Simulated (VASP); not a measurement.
OSZICAR of a VASP run on In32P33:

### OSZICAR
```
       N       E                     dE             d eps       ncg     rms          rms(c)
DAV:   1    -0.318703548644E+03   -0.31870E+03   -0.15051E+01   656   0.711E+00    0.125E+01
DAV:   2    -0.318863084677E+03   -0.15954E+00   -0.73849E-01   784   0.137E+00    0.852E+00
DAV:   3    -0.318828412420E+03    0.34672E-01   -0.28177E-02   784   0.291E-01    0.499E+00
DAV:   4    -0.318811650145E+03    0.16762E-01   -0.10146E-02   752   0.153E-01    0.276E+00
DAV:   5    -0.318805842186E+03    0.58080E-02   -0.39272E-03   748   0.895E-02    0.147E+00
DAV:   6    -0.318803738717E+03    0.21035E-02   -0.95195E-04   716   0.474E-02    0.782E-01
DAV:   7    -0.318802962292E+03    0.77643E-03   -0.29249E-04   740   0.282E-02    0.408E-01
DAV:   8    -0.318802688510E+03    0.27378E-03   -0.10555E-04   724   0.176E-02    0.209E-01
DAV:   9    -0.318802597214E+03    0.91296E-04   -0.37228E-05   532   0.109E-02    0.107E-01
DAV:  10    -0.318802569273E+03    0.27941E-04   -0.17532E-05   424   0.798E-03    0.510E-02
DAV:  11    -0.318802562231E+03    0.70419E-05   -0.76676E-06   400   0.509E-03
   1 F= -.31880256E+03 E0= -.31880256E+03  d E =-.518255E-11  mag=     1.0000
```

Problem. Which electronic solver shows in the log?

Solution. It is blocked Davidson (ALGO = Normal, or the opening steps of other solvers). The INCAR had ALGO = Normal.

Problem. How was spin treated?

Solution. Collinear spin (ISPIN = 2): the summary line carries one mag value, 1.00 μB in the cell.

Problem. Can the final energy be trusted as converged?

Solution. The run converged. It stopped with EDIFF = 1E-5, NELM = 50 (HSE06 screened hybrid, plane waves, VASP's PBE PAW potentials (set 64)). It is a single point: the ions were held fixed, so the convergence is that of the electrons alone, and the atoms were not relaxed in this run. The supercell is sampled at Γ alone, which is coarse: total energies, pressure and levels can be off, energies of defects by several tenths of an eV.

The cell is a supercell with a defect, built from InP (zinc blende): P_i. The cell's shape comes from a PBE relaxation. The total moment is imposed (NUPDOWN), so this need not be the lowest spin state.
